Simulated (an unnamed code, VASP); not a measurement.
# PtSeS in two plane-wave programs

Wanted: the spread between two codes on one cell, functional and k mesh. The cell is taken from a series of runs on this material, whose earlier steps may have relaxed, scaled, displaced or heated it; both programs get it as it stands.

Calculated with the unnamed code; plane waves, with VASP 6.6.1 beside it; PBEsol.

## Step 1: The structure

The cell holds 3 atoms: 1 Pt, 1 S and 1 Se. Cell: a = 3.508 Å, b = 3.508 Å, c = 30.000 Å, α = 90.0°, β = 90.0°, γ = 120.0°. Vacuum lies along c.

Coordinates:

```xyz
3
Lattice="3.5075 0.0000 0.0000 -1.7538 3.0376 0.0000 0.0000 0.0000 30.0000" Properties=species:S:1:pos:R:3
Pt    0.0000    0.0000   10.0169
S     0.0000    2.0251   11.2661
Se    1.7538    1.0125    8.6170
```

## Step 2: VASP: zone-centre phonons, PBEsol, pair 1

Second derivatives magnify differences that forces hide, and they need a tight electronic threshold.

Lines of VASP's logs that name or quote its potential files are left out.

The input, INCAR:

```
SYSTEM = PtSeS
PREC = Accurate
ENCUT = 500
EDIFF = 1E-08
NELM = 120
ISMEAR = 0
SIGMA = 0.01
LREAL = .FALSE.
ALGO = Normal
GGA = PS
NBANDS = 17
LASPH = .TRUE.
LORBIT = 11
LWAVE = .FALSE.
LCHARG = .FALSE.
ISIF = 2
IBRION = 8
GGA_COMPAT = .FALSE.
EFERMI = MIDGAP
NELMDL = -8
KPAR = 2
```

The input, POSCAR:

```
PtSeS
1.0
    3.5075022110      0.0000000000      0.0000000000
   -1.7537511055      3.0375860185      0.0000000000
    0.0000000000      0.0000000000     30.0000000000
Pt S Se
1 1 1
Direct
    0.0000000000      0.0000000000      0.3338955698
    0.3333333333      0.6666666667      0.3755369177
    0.6666666667      0.3333333333      0.2872341793
```

The input, KPOINTS:

```
Automatic mesh
0
Gamma
9 9 1
0 0 0
```

Potentials, in the order of the species: Pt, S and Se (PBE family, release 64).

Started as:

```console
> mpirun -np 2 vasp_std
```

Numbers of over 12 decimals in the logs are rounded to 6 here.

The log of the run:

```text
[banner, memory and clock lines left out]
running    2 mpi-ranks, on    1 nodes
 distrk:  each k-point on    1 cores,    2 groups
 distr:  one band on    1 cores,    1 groups

 POSCAR found type information on POSCAR PtS Se
 POSCAR found :  3 types and       3 ions
|                                                                             |
|               ----> ADVICE to this user running VASP <----                  |
|                                                                             |
|     You enforced a specific xc type in the INCAR file but a different       |
|     [... a line on the potential file left out ...]
|     I HOPE YOU KNOW WHAT YOU ARE DOING!                                     |
|                                                                             |

 LDA part: xc-table for (Slater+PW92), standard interpolation
 POSCAR, INCAR and KPOINTS ok, starting setup
 FFT: planning ... GRIDC
 FFT: planning ... GRID_SOFT
 FFT: planning ... GRID
 WAVECAR not read
 entering main loop
       N       E                     dE             d eps       ncg     rms          rms(c)
DAV:   1     0.175067792034E+03    0.17507E+03   -0.68498E+03   408   0.890E+02
DAV:   2     0.281544023536E+01   -0.17225E+03   -0.16383E+03   637   0.161E+02
DAV:   3    -0.170092583813E+02   -0.19825E+02   -0.19415E+02   517   0.702E+01
DAV:   4    -0.173828978598E+02   -0.37364E+00   -0.37248E+00   581   0.114E+01
DAV:   5    -0.173907652629E+02   -0.78674E-02   -0.78636E-02   549   0.160E+00
DAV:   6    -0.173910656103E+02   -0.30035E-03   -0.30034E-03   613   0.301E-01
DAV:   7    -0.173910740788E+02   -0.84686E-05   -0.84685E-05   565   0.447E-02
DAV:   8    -0.173910744276E+02   -0.34877E-06   -0.34875E-06   622   0.783E-03    0.168E+01
DAV:   9    -0.164446589759E+02    0.94642E+00   -0.56442E+00   500   0.224E+01    0.925E+00
DAV:  10    -0.163368568758E+02    0.10780E+00   -0.16949E+00   479   0.132E+01    0.384E+00
DAV:  11    -0.162445849127E+02    0.92272E-01   -0.18862E-01   528   0.475E+00    0.872E-01
DAV:  12    -0.162425822718E+02    0.20026E-02   -0.42364E-02   581   0.154E+00    0.235E-01
DAV:  13    -0.162425273496E+02    0.54922E-04   -0.42275E-03   513   0.437E-01    0.183E-01
DAV:  14    -0.162425431808E+02   -0.15831E-04   -0.62841E-04   579   0.155E-01    0.108E-01
[...]
DAV:  24    -0.162426189503E+02   -0.17082E-05   -0.34753E-08   459   0.478E-04    0.355E-04
DAV:  25    -0.162426199252E+02   -0.97484E-06   -0.87269E-09   466   0.386E-04    0.193E-04
DAV:  26    -0.162426203785E+02   -0.45330E-06   -0.70716E-09   433   0.253E-04    0.927E-05
DAV:  27    -0.162426206196E+02   -0.24118E-06   -0.15422E-09   436   0.133E-04    0.505E-05
DAV:  28    -0.162426207574E+02   -0.13774E-06   -0.96785E-10   421   0.836E-05    0.235E-05
DAV:  29    -0.162426208049E+02   -0.47522E-07    0.17644E-10   438   0.431E-05    0.142E-05
DAV:  30    -0.162426208380E+02   -0.33053E-07    0.13339E-10   412   0.409E-05    0.155E-05
DAV:  31    -0.162426208466E+02   -0.86220E-08    0.35658E-10   434   0.167E-05
   1 F= -.16242621E+02 E0= -.16242621E+02  d E =0.000000E+00
 Linear response reoptimize wavefunctions to high precision
DAV:   1    -0.162426208514E+02   -0.48606E-08    0.39537E-10   421   0.143E-05
DAV:   2    -0.162426208514E+02    0.49113E-10    0.40311E-10   430   0.325E-06
 Linear response DOF=           6
 Linear response progress:
  Degree of freedom:   1/  6
       N       E                     dE             d eps       ncg     rms          rms(c)
RMM:   1    -0.251102006265E+00   -0.25110E+00   -0.24114E-01  2564   0.337E+00
RMM:   2    -0.243472407022E+00    0.76296E-02   -0.81699E-03  2175   0.544E-01    0.236E-01
RMM:   3    -0.243166011358E+00    0.30640E-03   -0.60752E-04  2172   0.147E-01    0.141E-01
RMM:   4    -0.243742308114E+00   -0.57630E-03   -0.99311E-04  2251   0.171E-01    0.266E-02
RMM:   5    -0.243709153377E+00    0.33155E-04   -0.78208E-05  2303   0.557E-02    0.100E-02
RMM:   6    -0.243730235053E+00   -0.21082E-04   -0.42108E-06  2374   0.131E-02    0.182E-03
RMM:   7    -0.243716229882E+00    0.14005E-04   -0.10646E-06  2444   0.586E-03    0.121E-03
RMM:   8    -0.243705216087E+00    0.11014E-04    0.27634E-07  2460   0.215E-03    0.131E-04
RMM:   9    -0.243703878667E+00    0.13374E-05    0.56077E-08  2570   0.517E-04    0.101E-04
RMM:  10    -0.243704222255E+00   -0.34359E-06   -0.92483E-08  2526   0.137E-04    0.574E-05
RMM:  11    -0.243704588018E+00   -0.36576E-06   -0.25278E-08  2613   0.540E-05    0.320E-05
RMM:  12    -0.243704904188E+00   -0.31617E-06   -0.21607E-08  2519   0.518E-05    0.621E-06
RMM:  13    -0.243704983748E+00   -0.79559E-07   -0.26288E-08  2620   0.268E-05    0.387E-06
RMM:  14    -0.243704976692E+00    0.70558E-08   -0.13093E-08  2556   0.145E-05    0.280E-06
 first order change of Fermi-energy  -0.42970E-03
 force on displaced ion       1 direction 1 : -19.010  -0.001  -0.000
 Linear response progress:
  Degree of freedom:   2/  6
       N       E                     dE             d eps       ncg     rms          rms(c)
RMM:   1    -0.298762475122E+00   -0.29876E+00   -0.25144E-01   775   0.339E+00
RMM:   2    -0.289872352612E+00    0.88901E-02   -0.88965E-03   655   0.594E-01    0.263E-01
RMM:   3    -0.289493196706E+00    0.37916E-03   -0.13996E-03   720   0.193E-01    0.150E-01
[...]
RMM:   3    -0.967190991664E-01   -0.84629E-04   -0.10896E-04  2270   0.655E-02    0.855E-02
RMM:   4    -0.968847055912E-01   -0.16561E-03   -0.44455E-05  2372   0.385E-02    0.106E-02
RMM:   5    -0.968608414447E-01    0.23864E-04   -0.17114E-06  2493   0.801E-03    0.420E-03
RMM:   6    -0.968420602865E-01    0.18781E-04   -0.52347E-07  2486   0.314E-03    0.128E-03
RMM:   7    -0.968488965813E-01   -0.68363E-05   -0.15046E-07  2493   0.114E-03    0.293E-04
RMM:   8    -0.968490687578E-01   -0.17218E-06    0.41101E-08  2562   0.287E-04    0.105E-04
RMM:   9    -0.968489565113E-01    0.11225E-06   -0.23166E-08  2562   0.897E-05    0.561E-05
RMM:  10    -0.968488548362E-01    0.10168E-06   -0.10049E-08  2436   0.955E-05    0.110E-05
RMM:  11    -0.968489612107E-01   -0.10637E-06   -0.80615E-08  2647   0.306E-05    0.647E-06
RMM:  12    -0.968490005575E-01   -0.39347E-07    0.56041E-08  2441   0.234E-05    0.210E-06
RMM:  13    -0.968490100072E-01   -0.94497E-08    0.31944E-08  2546   0.190E-05    0.765E-07
 first order change of Fermi-energy   0.26968E-03
 force on displaced ion       2 direction 1 :  -9.597  -0.001   0.000
 Linear response progress:
  Degree of freedom:   4/  6
       N       E                     dE             d eps       ncg     rms          rms(c)
RMM:   1    -0.146374087091E+00   -0.14637E+00    0.19935E-03   961   0.195E+00
RMM:   2    -0.143058547399E+00    0.33155E-02   -0.26694E-03   680   0.323E-01    0.265E-01
RMM:   3    -0.142829655075E+00    0.22889E-03   -0.31798E-04   724   0.916E-02    0.159E-01
RMM:   4    -0.142819074083E+00    0.10581E-04   -0.28448E-04   734   0.867E-02    0.486E-02
RMM:   5    -0.142782058630E+00    0.37015E-04   -0.98500E-05   729   0.467E-02    0.105E-02
RMM:   6    -0.142802614658E+00   -0.20556E-04   -0.32063E-06   724   0.103E-02    0.493E-03
RMM:   7    -0.142808131644E+00   -0.55170E-05   -0.73735E-07   736   0.388E-03    0.199E-03
RMM:   8    -0.142812015849E+00   -0.38842E-05   -0.10295E-07   731   0.193E-03    0.581E-04
RMM:   9    -0.142812358576E+00   -0.34273E-06   -0.23285E-08   738   0.888E-04    0.269E-04
RMM:  10    -0.142814472842E+00   -0.21143E-05    0.16403E-08   744   0.372E-04    0.168E-04
RMM:  11    -0.142818815437E+00   -0.43426E-05    0.90604E-08   738   0.521E-04    0.929E-05
RMM:  12    -0.142819499297E+00   -0.68386E-06    0.23087E-07   761   0.227E-04    0.574E-05
RMM:  13    -0.142820263765E+00   -0.76447E-06    0.57992E-07   763   0.200E-04    0.273E-05
RMM:  14    -0.142820473890E+00   -0.21012E-06   -0.15204E-07   787   0.146E-04    0.154E-05
RMM:  15    -0.142820515868E+00   -0.41979E-07    0.19225E-07   782   0.651E-05    0.957E-06
RMM:  16    -0.142820502275E+00    0.13594E-07   -0.23042E-09   789   0.633E-05    0.473E-06
RMM:  17    -0.142820521792E+00   -0.19517E-07   -0.14812E-07   749   0.291E-05    0.379E-06
RMM:  18    -0.142820539254E+00   -0.17462E-07   -0.12808E-07   752   0.284E-05    0.186E-06
RMM:  19    -0.142820549752E+00   -0.10498E-07   -0.94790E-08   723   0.218E-05    0.144E-06
RMM:  20    -0.142820550495E+00   -0.74268E-09   -0.74551E-08   728   0.217E-05    0.827E-07
 first order change of Fermi-energy  -0.24482E+00
 force on displaced ion       2 direction 3 :  -0.000   0.000 -11.337
 Linear response progress:
  Degree of freedom:   5/  6
       N       E                     dE             d eps       ncg     rms          rms(c)
RMM:   1    -0.735035478496E-01   -0.73504E-01    0.52317E-02  3400   0.149E+00
RMM:   2    -0.730746777857E-01    0.42887E-03   -0.25505E-03  2219   0.243E-01    0.111E-01
RMM:   3    -0.730973178013E-01   -0.22640E-04   -0.10845E-04  2325   0.540E-02    0.632E-02
RMM:   4    -0.731677597072E-01   -0.70442E-04   -0.41261E-05  2438   0.350E-02    0.591E-03
RMM:   5    -0.731543731688E-01    0.13387E-04   -0.18590E-06  2519   0.613E-03    0.235E-03
RMM:   6    -0.731451028081E-01    0.92704E-05   -0.55414E-08  2499   0.236E-03    0.401E-04
RMM:   7    -0.731464955020E-01   -0.13927E-05   -0.28993E-08  2555   0.670E-04    0.170E-04
RMM:   8    -0.731469085622E-01   -0.41306E-06    0.14705E-08  2577   0.246E-04    0.726E-05
RMM:   9    -0.731468872328E-01    0.21329E-07    0.18556E-08  2546   0.869E-05    0.347E-05
RMM:  10    -0.731468409697E-01    0.46263E-07   -0.36147E-08  2503   0.613E-05    0.944E-06
RMM:  11    -0.731468442906E-01   -0.33209E-08   -0.35680E-08  2607   0.268E-05    0.440E-06
 first order change of Fermi-energy   0.24125E-03
 force on displaced ion       3 direction 1 :  -9.858  -0.000  -0.001
 Linear response progress:
  Degree of freedom:   6/  6
       N       E                     dE             d eps       ncg     rms          rms(c)
RMM:   1    -0.121091757880E+00   -0.12109E+00    0.56895E-02   930   0.146E+00
RMM:   2    -0.120646574095E+00    0.44518E-03   -0.22229E-03   665   0.256E-01    0.199E-01
RMM:   3    -0.120439303430E+00    0.20727E-03   -0.25526E-04   732   0.776E-02    0.119E-01
RMM:   4    -0.120437332470E+00    0.19710E-05   -0.28344E-04   745   0.717E-02    0.611E-02
RMM:   5    -0.120361414359E+00    0.75918E-04   -0.89450E-05   732   0.412E-02    0.112E-02
RMM:   6    -0.120373186673E+00   -0.11772E-04   -0.39016E-06   724   0.118E-02    0.553E-03
RMM:   7    -0.120377094211E+00   -0.39075E-05   -0.46408E-07   743   0.403E-03    0.172E-03
RMM:   8    -0.120380942477E+00   -0.38483E-05   -0.73228E-08   731   0.122E-03    0.729E-04
RMM:   9    -0.120383568724E+00   -0.26262E-05   -0.58123E-08   736   0.113E-03    0.351E-04
RMM:  10    -0.120386885380E+00   -0.33167E-05   -0.34904E-08   728   0.527E-04    0.201E-04
RMM:  11    -0.120391766747E+00   -0.48814E-05   -0.93843E-08   755   0.766E-04    0.146E-04
RMM:  12    -0.120392554552E+00   -0.78781E-06   -0.15822E-08   780   0.321E-04    0.651E-05
RMM:  13    -0.120393192684E+00   -0.63813E-06   -0.21389E-07   768   0.219E-04    0.332E-05
RMM:  14    -0.120393308931E+00   -0.11625E-06   -0.19891E-07   796   0.207E-04    0.277E-05
RMM:  15    -0.120393338836E+00   -0.29905E-07   -0.15410E-07   793   0.957E-05    0.116E-05
RMM:  16    -0.120393375309E+00   -0.36473E-07   -0.13767E-07   782   0.570E-05    0.510E-06
RMM:  17    -0.120393387961E+00   -0.12652E-07   -0.66711E-08   762   0.306E-05    0.454E-06
RMM:  18    -0.120393402088E+00   -0.14127E-07   -0.69742E-08   769   0.276E-05    0.200E-06
RMM:  19    -0.120393409182E+00   -0.70937E-08   -0.41533E-08   725   0.156E-05    0.178E-06
 first order change of Fermi-energy  -0.12213E+00
 force on displaced ion       3 direction 3 :   0.000   0.000 -11.079
 Linear response finished
```

OUTCAR, selected parts (step 2):

```text
ion  position               nearest neighbor table
   1  0.000  0.000  0.334-   2 2.38   2 2.38   2 2.38   3 2.46   3 2.46   3 2.46
   2  0.333  0.667  0.376-   1 2.38   1 2.38   1 2.38
   3  0.667  0.333  0.287-   1 2.46   1 2.46   1 2.46

  LATTYP: Found a hexagonal cell.
 ALAT       =     3.5075022110
 C/A-ratio  =     8.5530951074

 Subroutine GETGRP returns: Found  6 space group operations
 (whereof  6 operations were pure point group operations)

The static configuration has the point symmetry C_3v.

 Found     12 irreducible k-points:

   k-points           NKPTS =     12   k-points in BZ     NKDIM =     12   number of bands    NBANDS=     17

   dimension x,y,z NGX =    28 NGY =   28 NGZ =  224
   dimension x,y,z NGXF=    56 NGYF=   56 NGZF=  448

   ENCUT  =  500.0 eV  36.75 Ry    6.06 a.u.   6.39  6.39 54.70*2*pi/ulx,y,z

   NELECT =      22.0000    total number of electrons

 k-points in reciprocal lattice and weights: Automatic mesh
   0.00000000  0.00000000  0.00000000       0.012
   0.11111111  0.00000000  0.00000000       0.074
   0.22222222 -0.00000000  0.00000000       0.074
   0.33333333 -0.00000000  0.00000000       0.074
   0.44444444 -0.00000000  0.00000000       0.074
   0.11111111  0.11111111  0.00000000       0.074
   0.22222222  0.11111111  0.00000000       0.148
   0.33333333  0.11111111  0.00000000       0.148
   0.44444444  0.11111111  0.00000000       0.074
   0.22222222  0.22222222  0.00000000       0.074
   0.33333333  0.22222222  0.00000000       0.148
   0.33333333  0.33333333  0.00000000       0.025

 average (electrostatic) potential at core
       1 -77.8807       2 -95.0921       3 -61.7350

  Total        2.1092665      2.1092665     -0.0285120      0.0000000      0.0000000     -0.0000000
  in kB       10.5729027     10.5729027     -0.1429191      0.0000000      0.0000000     -0.0000000
  external PRESSURE =       7.0009621 kB  Pullay stress =       0.0000000 kB

  energy-cutoff  :      500.00
  volume of cell :      319.63
      direct lattice vectors                 reciprocal lattice vectors
     3.507502211  0.000000000  0.000000000     0.285103170  0.164604392  0.000000000
    -1.753751105  3.037586018  0.000000000     0.000000000  0.329208784  0.000000000
     0.000000000  0.000000000 30.000000000     0.000000000  0.000000000  0.033333333

 POSITION                                       TOTAL-FORCE (eV/Angst)
 -----------------------------------------------------------------------------------
      0.00000      0.00000     10.01687        -0.000000      0.000000      0.026490
     -0.00000      2.02506     11.26611         0.000000      0.000000     -0.016292
      1.75375      1.01253      8.61703        -0.000000     -0.000000     -0.010198
 -----------------------------------------------------------------------------------
    total drift:                               -0.000000     -0.000000     -0.000156

 Eigenvectors and eigenvalues of the dynamical matrix
 ----------------------------------------------------

   1 f  =    9.867547 THz    61.999629 2PiTHz  329.145952 cm-1    40.808879 meV
             X         Y         Z           dx          dy          dz
      0.000000  0.000000 10.016867    -0.000000   -0.000000    0.339583
     -0.000000  2.025057 11.266108    -0.000000   -0.000000   -0.938376
      1.753751  1.012529  8.617025     0.000000    0.000000    0.064293

   2 f  =    9.350595 THz    58.751522 2PiTHz  311.902279 cm-1    38.670937 meV
             X         Y         Z           dx          dy          dz
      0.000000  0.000000 10.016867    -0.442701   -0.000005   -0.000000
     -0.000000  2.025057 11.266108     0.887154    0.000010    0.000000
      1.753751  1.012529  8.617025     0.130283    0.000001    0.000000

   3 f  =    9.350595 THz    58.751522 2PiTHz  311.902279 cm-1    38.670937 meV
             X         Y         Z           dx          dy          dz
      0.000000  0.000000 10.016867    -0.000005    0.442701    0.000000
     -0.000000  2.025057 11.266108     0.000010   -0.887154   -0.000000
      1.753751  1.012529  8.617025     0.000001   -0.130283   -0.000000

   4 f  =    6.776617 THz    42.578738 2PiTHz  226.043601 cm-1    28.025822 meV
             X         Y         Z           dx          dy          dz
      0.000000  0.000000 10.016867    -0.000000   -0.000000    0.497378
     -0.000000  2.025057 11.266108    -0.000000   -0.000000    0.121136
      1.753751  1.012529  8.617025     0.000000    0.000000   -0.859035

   5 f  =    6.327632 THz    39.757682 2PiTHz  211.067074 cm-1    26.168970 meV
             X         Y         Z           dx          dy          dz
      0.000000  0.000000 10.016867    -0.408483   -0.000006   -0.000000
     -0.000000  2.025057 11.266108    -0.328878   -0.000005    0.000000
      1.753751  1.012529  8.617025     0.851458    0.000013    0.000000

   6 f  =    6.327632 THz    39.757682 2PiTHz  211.067074 cm-1    26.168970 meV
             X         Y         Z           dx          dy          dz
      0.000000  0.000000 10.016867    -0.000006    0.408483    0.000000
     -0.000000  2.025057 11.266108    -0.000005    0.328878   -0.000000
      1.753751  1.012529  8.617025     0.000013   -0.851458   -0.000000

   7 f/i=    0.000363 THz     0.002280 2PiTHz    0.012106 cm-1     0.001501 meV
             X         Y         Z           dx          dy          dz
      0.000000  0.000000 10.016867     0.000000    0.000000    0.798310
     -0.000000  2.025057 11.266108     0.000000    0.000000    0.323691
      1.753751  1.012529  8.617025     0.000000    0.000000    0.507863

   8 f/i=    0.001169 THz     0.007347 2PiTHz    0.039004 cm-1     0.004836 meV
             X         Y         Z           dx          dy          dz
      0.000000  0.000000 10.016867    -0.797369    0.036901    0.000000
     -0.000000  2.025057 11.266108    -0.323377    0.014965    0.000000
      1.753751  1.012529  8.617025    -0.507439    0.023483    0.000000

   9 f/i=    0.001169 THz     0.007347 2PiTHz    0.039004 cm-1     0.004836 meV
             X         Y         Z           dx          dy          dz
      0.000000  0.000000 10.016867     0.036901    0.797369   -0.000000
     -0.000000  2.025057 11.266108     0.014965    0.323377   -0.000000
      1.753751  1.012529  8.617025     0.023483    0.507439   -0.000000

 ELASTIC MODULI CONTR FROM IONIC RELAXATION (kBar)
 Direction    XX          YY          ZZ          XY          YZ          ZX
 --------------------------------------------------------------------------------
 XX        -222.3349   -104.1127   -195.6011     -0.0000    102.8206      0.0000
 YY        -104.1127   -222.3349   -195.6011      0.0000   -102.8206     -0.0000
 ZZ        -195.6011   -195.6011   -235.5183      0.0000      0.0000     -0.0000
 XY          -0.0000      0.0000      0.0000    -59.1111      0.0000     98.1774
 YZ         102.8206   -102.8206      0.0000      0.0000   -179.0822     -0.0000
 ZX           0.0000     -0.0000     -0.0000     98.1774     -0.0000   -163.2823
 --------------------------------------------------------------------------------
```

(Part 1 of 3 ends here.)

[Lines on the potential files, build, host, timing and source positions are cut from VASP's logs without a mark.]

[Logs are printed without paths, hosts, clocks, repeated set-up lines and the standing remarks that a program may print on its own settings, such as how far it seeks lower states.]

[Hosts, paths, dates, database ids (printed as entryN), source tags and the programs' standing remarks are cut or masked in the printed files.]

[VASP runs that did not converge can be left out without a line of their own.]
